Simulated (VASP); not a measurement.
OSZICAR of a VASP run for the elastic constants of Rh by finite differences (IBRION = 6; each ionic step after the first is a small strain or displacement of the cell relaxed from the diamond structure, space group Fd-3m):

### OSZICAR
```
...
DAV:   9    -0.136908287704E+02    0.11762E-07   -0.37275E-08  2544   0.180E-03
   5 F= -.13690829E+02 E0= -.13690001E+02  d E =-.248295E-02
       N       E                     dE             d eps       ncg     rms          rms(c)
DAV:   1    -0.144202425555E+02   -0.72941E+00   -0.13302E+01  4824   0.420E+01    0.586E+00
DAV:   2    -0.137140850279E+02    0.70616E+00   -0.32441E+00  4848   0.180E+01    0.163E+00
DAV:   3    -0.137021008528E+02    0.11984E-01   -0.41116E-02  5058   0.196E+00    0.940E-01
DAV:   4    -0.136969476043E+02    0.51532E-02   -0.20081E-02  5085   0.121E+00    0.884E-02
DAV:   5    -0.136968642785E+02    0.83326E-04   -0.88804E-04  5176   0.347E-01    0.437E-02
DAV:   6    -0.136968029056E+02    0.61373E-04   -0.90140E-05  5060   0.887E-02    0.875E-03
DAV:   7    -0.136967910500E+02    0.11856E-04   -0.64718E-06  5584   0.224E-02    0.227E-03
DAV:   8    -0.136967908065E+02    0.24355E-06   -0.52347E-07  4854   0.682E-03    0.499E-04
DAV:   9    -0.136967903863E+02    0.42018E-06   -0.21355E-08  2559   0.139E-03    0.253E-04
DAV:  10    -0.136967903107E+02    0.75560E-07   -0.76901E-09  2496   0.904E-04
   6 F= -.13696790E+02 E0= -.13696216E+02  d E =-.172228E-02
       N       E                     dE             d eps       ncg     rms          rms(c)
DAV:   1    -0.145004031229E+02   -0.80361E+00   -0.13521E+01  4818   0.414E+01    0.650E+00
DAV:   2    -0.137228412647E+02    0.77756E+00   -0.31046E+00  4875   0.180E+01    0.155E+00
DAV:   3    -0.136960480609E+02    0.26793E-01   -0.49076E-02  5134   0.221E+00    0.752E-01
DAV:   4    -0.136904159653E+02    0.56321E-02   -0.19813E-02  5264   0.120E+00    0.196E-01
DAV:   5    -0.136908079046E+02   -0.39194E-03   -0.12903E-03  5151   0.461E-01    0.487E-02
DAV:   6    -0.136908296975E+02   -0.21793E-04   -0.13190E-04  5115   0.101E-01    0.128E-02
DAV:   7    -0.136908290947E+02    0.60286E-06   -0.69905E-06  5189   0.245E-02    0.410E-03
DAV:   8    -0.136908287904E+02    0.30425E-06   -0.12222E-06  5011   0.110E-02    0.806E-04
DAV:   9    -0.136908287803E+02    0.10064E-07   -0.37075E-08  2517   0.177E-03
   7 F= -.13690829E+02 E0= -.13690001E+02  d E =-.248296E-02
       N       E                     dE             d eps       ncg     rms          rms(c)
DAV:   1    -0.139600589968E+02   -0.26923E+00   -0.59023E+00 14229   0.256E+01    0.347E+00
DAV:   2    -0.137093313025E+02    0.25073E+00   -0.91579E-01 14277   0.987E+00    0.101E+00
DAV:   3    -0.136964207315E+02    0.12911E-01   -0.24545E-02 14951   0.143E+00    0.474E-01
DAV:   4    -0.136943074390E+02    0.21133E-02   -0.65704E-03 16106   0.650E-01    0.162E-01
DAV:   5    -0.136943954328E+02   -0.87994E-04   -0.45968E-04 14600   0.254E-01    0.250E-02
DAV:   6    -0.136944025635E+02   -0.71307E-05   -0.24093E-05 15472   0.508E-02    0.831E-03
DAV:   7    -0.136944037474E+02   -0.11839E-05   -0.16136E-06 14999   0.134E-02    0.233E-03
DAV:   8    -0.136944039195E+02   -0.17213E-06   -0.13011E-07  7824   0.472E-03    0.460E-04
DAV:   9    -0.136944039521E+02   -0.32580E-07   -0.20183E-08  7203   0.138E-03
   8 F= -.13694404E+02 E0= -.13693687E+02  d E =-.215026E-02
       N       E                     dE             d eps       ncg     rms          rms(c)
DAV:   1    -0.139185609808E+02   -0.22416E+00   -0.38686E+00 14874   0.167E+01    0.277E+00
DAV:   2    -0.137273484680E+02    0.19121E+00   -0.24032E-01 14880   0.562E+00    0.106E+00
DAV:   3    -0.136946698173E+02    0.32679E-01   -0.11605E-01 15223   0.279E+00    0.306E-01
DAV:   4    -0.136945300487E+02    0.13977E-03   -0.71795E-03 14817   0.122E+00    0.882E-02
DAV:   5    -0.136943952810E+02    0.13477E-03   -0.65399E-04 15309   0.215E-01    0.360E-02
DAV:   6    -0.136944033644E+02   -0.80833E-05   -0.45409E-05 14775   0.833E-02    0.734E-03
DAV:   7    -0.136944038111E+02   -0.44673E-06   -0.43712E-06 15502   0.183E-02    0.378E-03
DAV:   8    -0.136944037528E+02    0.58277E-07   -0.61346E-07 14873   0.887E-03
   9 F= -.13694404E+02 E0= -.13693687E+02  d E =-.215024E-02
       N       E                     dE             d eps       ncg     rms          rms(c)
DAV:   1    -0.137931053068E+02   -0.98701E-01   -0.33040E+00 14625   0.155E+01    0.159E+00
DAV:   2    -0.137193605009E+02    0.73745E-01   -0.95502E-02 14655   0.365E+00    0.727E-01
DAV:   3    -0.136953725838E+02    0.23988E-01   -0.55916E-02 15268   0.201E+00    0.251E-01
DAV:   4    -0.136942765684E+02    0.10960E-02   -0.11245E-02 15181   0.118E+00    0.971E-02
DAV:   5    -0.136944175472E+02   -0.14098E-03   -0.14032E-03 14909   0.435E-01    0.359E-02
DAV:   6    -0.136944264433E+02   -0.88962E-05   -0.11844E-04 14964   0.114E-01    0.705E-03
DAV:   7    -0.136944109059E+02    0.15537E-04   -0.57142E-06 15198   0.242E-02    0.261E-03
DAV:   8    -0.136944050468E+02    0.58591E-05   -0.86884E-07 15228   0.120E-02    0.751E-04
DAV:   9    -0.136944040399E+02    0.10070E-05   -0.60892E-08  7494   0.301E-03    0.324E-04
DAV:  10    -0.136944039429E+02    0.96992E-07   -0.10788E-08  7281   0.101E-03
  10 F= -.13694404E+02 E0= -.13693687E+02  d E =-.215025E-02
       N       E                     dE             d eps       ncg     rms          rms(c)
DAV:   1    -0.139185908708E+02   -0.22419E+00   -0.38659E+00 14796   0.168E+01    0.277E+00
DAV:   2    -0.137273824485E+02    0.19121E+00   -0.23953E-01 14805   0.561E+00    0.106E+00
DAV:   3    -0.136946756023E+02    0.32707E-01   -0.11605E-01 15313   0.279E+00    0.306E-01
DAV:   4    -0.136945315971E+02    0.14401E-03   -0.71822E-03 14907   0.122E+00    0.885E-02
DAV:   5    -0.136943951227E+02    0.13647E-03   -0.64671E-04 15305   0.214E-01    0.357E-02
DAV:   6    -0.136944034123E+02   -0.82896E-05   -0.45139E-05 15000   0.827E-02    0.722E-03
DAV:   7    -0.136944038551E+02   -0.44281E-06   -0.43035E-06 15437   0.182E-02    0.379E-03
DAV:   8    -0.136944037917E+02    0.63389E-07   -0.61916E-07 14923   0.884E-03
  11 F= -.13694404E+02 E0= -.13693687E+02  d E =-.215022E-02
       N       E                     dE             d eps       ncg     rms          rms(c)
DAV:   1    -0.138077636702E+02   -0.11336E+00   -0.31607E+00 14799   0.153E+01    0.168E+00
DAV:   2    -0.137263547267E+02    0.81409E-01   -0.96775E-02 14808   0.367E+00    0.728E-01
DAV:   3    -0.136982187685E+02    0.28136E-01   -0.53308E-02 15437   0.196E+00    0.279E-01
DAV:   4    -0.136946824098E+02    0.35364E-02   -0.97486E-03 15136   0.111E+00    0.721E-02
DAV:   5    -0.136944206510E+02    0.26176E-03   -0.13071E-03 15342   0.355E-01    0.226E-02
DAV:   6    -0.136944099286E+02    0.10722E-04   -0.95667E-05 15311   0.976E-02    0.858E-03
DAV:   7    -0.136944056188E+02    0.43098E-05   -0.48798E-06 14895   0.226E-02    0.219E-03
DAV:   8    -0.136944042417E+02    0.13771E-05   -0.50910E-07 15038   0.814E-03    0.855E-04
DAV:   9    -0.136944040186E+02    0.22305E-06   -0.78300E-08  7455   0.396E-03    0.318E-04
DAV:  10    -0.136944039789E+02    0.39794E-07   -0.11028E-08  7263   0.139E-03
  12 F= -.13694404E+02 E0= -.13693687E+02  d E =-.215025E-02
       N       E                     dE             d eps       ncg     rms          rms(c)
DAV:   1    -0.139187449712E+02   -0.22434E+00   -0.37370E+00 14765   0.165E+01    0.278E+00
DAV:   2    -0.137273368554E+02    0.19141E+00   -0.23952E-01 14744   0.561E+00    0.105E+00
DAV:   3    -0.136946738406E+02    0.32663E-01   -0.11574E-01 15285   0.279E+00    0.306E-01
DAV:   4    -0.136945280538E+02    0.14579E-03   -0.71127E-03 14919   0.122E+00    0.883E-02
DAV:   5    -0.136943952794E+02    0.13277E-03   -0.64064E-04 15396   0.212E-01    0.355E-02
DAV:   6    -0.136944034166E+02   -0.81372E-05   -0.44438E-05 14964   0.820E-02    0.718E-03
DAV:   7    -0.136944038502E+02   -0.43361E-06   -0.42116E-06 15603   0.179E-02    0.375E-03
DAV:   8    -0.136944037918E+02    0.58407E-07   -0.61370E-07 14866   0.877E-03
  13 F= -.13694404E+02 E0= -.13693687E+02  d E =-.215021E-02
       N       E                     dE             d eps       ncg     rms          rms(c)
DAV:   1    -0.137301538416E+02   -0.35750E-01   -0.29879E+00  8620   0.280E+01    0.828E-01
DAV:   2    -0.137193414977E+02    0.10812E-01   -0.23212E-01  8442   0.583E+00    0.516E-01
DAV:   3    -0.136973112216E+02    0.22030E-01   -0.38596E-02  8989   0.181E+00    0.997E-02
DAV:   4    -0.136964928301E+02    0.81839E-03   -0.53035E-03 10119   0.615E-01    0.402E-02
DAV:   5    -0.136964035095E+02    0.89321E-04   -0.14936E-04  9166   0.136E-01    0.437E-03
DAV:   6    -0.136963972557E+02    0.62538E-05   -0.84529E-06  8772   0.299E-02    0.290E-03
DAV:   7    -0.136963946052E+02    0.26505E-05   -0.45945E-07  9025   0.719E-03    0.100E-03
DAV:   8    -0.136963941157E+02    0.48954E-06   -0.37169E-08  4500   0.209E-03    0.313E-04
DAV:   9    -0.136963940279E+02    0.87764E-07   -0.62838E-09  4374   0.831E-04
  14 F= -.13696394E+02 E0= -.13695734E+02  d E =-.197919E-02
       N       E                     dE             d eps       ncg     rms          rms(c)
DAV:   1    -0.136678477668E+02    0.28546E-01   -0.40677E+00 10054   0.380E+01    0.300E-01
DAV:   2    -0.136963731320E+02   -0.28525E-01   -0.30237E-01  8346   0.576E+00    0.194E-01
DAV:   3    -0.136964808362E+02   -0.10770E-03   -0.29282E-03  9546   0.517E-01    0.112E-01
DAV:   4    -0.136963949082E+02    0.85928E-04   -0.23431E-04  8615   0.225E-01    0.131E-02
DAV:   5    -0.136963944851E+02    0.42312E-06   -0.20492E-05  8763   0.518E-02    0.464E-03
DAV:   6    -0.136963940153E+02    0.46986E-06   -0.89270E-07  9310   0.130E-02    0.138E-03
DAV:   7    -0.136963939757E+02    0.39522E-07   -0.13562E-07  4693   0.463E-03
  15 F= -.13696394E+02 E0= -.13695734E+02  d E =-.197920E-02
```

Q: Which electronic solver shows in the log?

A: It is blocked Davidson (ALGO = Normal, or the opening steps of other solvers). The INCAR had ALGO = Normal.

Q: Can the final energy be trusted as converged?

A: Electronically, yes: the calculation finished and met its thresholds. But the last energy in the log belongs to a cell with one atom slightly displaced, not to the relaxed crystal, whose energy is that of the first step. It stopped with EDIFF = 1E-7, NELM = 100 (PBEsol GGA, plane waves, VASP's PBE PAW potentials (set 64)).

The structure was generated: Rh was put into the diamond type (Fd-3m), which need not be its known phase. It was relaxed first, which changed the volume by +13 %.
